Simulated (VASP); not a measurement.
## VASP 6.6.1 run: BaBr₂

INCAR

```
PREC = Accurate
NSW = 0
ISIF = 2
LWAVE = .FALSE.
ISMEAR = -1
NBANDS = 19
SIGMA = 0.02
ENCUT = 520
ISYM = 3
IBRION = -1
GGA = PE
LCHARG = .FALSE.
EDIFF = 1E-7
LREAL = .FALSE.
NELM = 120
LASPH = .TRUE.
```

KPOINTS

```
KPOINTS created by Atomic Simulation Environment
0
Monkhorst-Pack
6 6 6
0 0 0
```

POSCAR

```
Ba Br
 1.0000000000000000
     2.3368638466051839    1.3491889708174432    6.4408168103833336
    -2.3368638466051839    1.3491889708174432    6.4408168103833336
     0.0000000000000000   -2.6983779418735780    6.4408168103333336
 Ba  Br
   1   2
Cartesian
 -0.0000000000000000 -0.0000000000001203  0.0097401786341342
 -0.0000000000000000 -0.0000000001018534  8.2451697506125541
  0.0000000000000000 -0.0000000000571543  4.6267236921307280
```

The recommended PBE PAW datasets give the neutral cell 24 valence electrons.

Command

```
mpirun -np 1 vasp_std
```

OSZICAR

```
N       E                     dE             d eps       ncg     rms          rms(c)
DAV:   1     0.156609650170E+03    0.15661E+03   -0.10018E+04  1064   0.106E+03
DAV:   2     0.521172132268E+00   -0.15609E+03   -0.15254E+03  1408   0.191E+02
DAV:   3    -0.112939902541E+02   -0.11815E+02   -0.11775E+02  1307   0.586E+01
DAV:   4    -0.115749337494E+02   -0.28094E+00   -0.28066E+00  1606   0.835E+00
DAV:   5    -0.115771390970E+02   -0.22053E-02   -0.22052E-02  1320   0.708E-01
```

Standard output (part)

```
POSCAR found type information on POSCAR BaBr
 POSCAR found :  2 types and       3 ions
 LDA part: xc-table for (Slater+PW92), standard interpolation
 POSCAR, INCAR and KPOINTS ok, starting setup
 WAVECAR not read
 entering main loop
|                     _     ____    _    _    _____     _                     |
|                    | |   | |_) | | |  | | | |  __    | |                    |
|                    |_|   |  _ <  | |  | | | | |_ |   |_|                    |
|                     _    | |_) | | |__| | | |__| |    _                     |
|     internal error in CHECK_FULL_KPOINTS: KPOINTS_FULL not properly         |
|     initialised                                                             |
|     If you are not a developer, you should not encounter this problem.      |
|     Please submit a bug report.                                             |
```

VASP stopped with an error.

The run took about 22 s on one core of a shared host (Intel Xeon 6975P-C) and held 0.33 GiB at most.
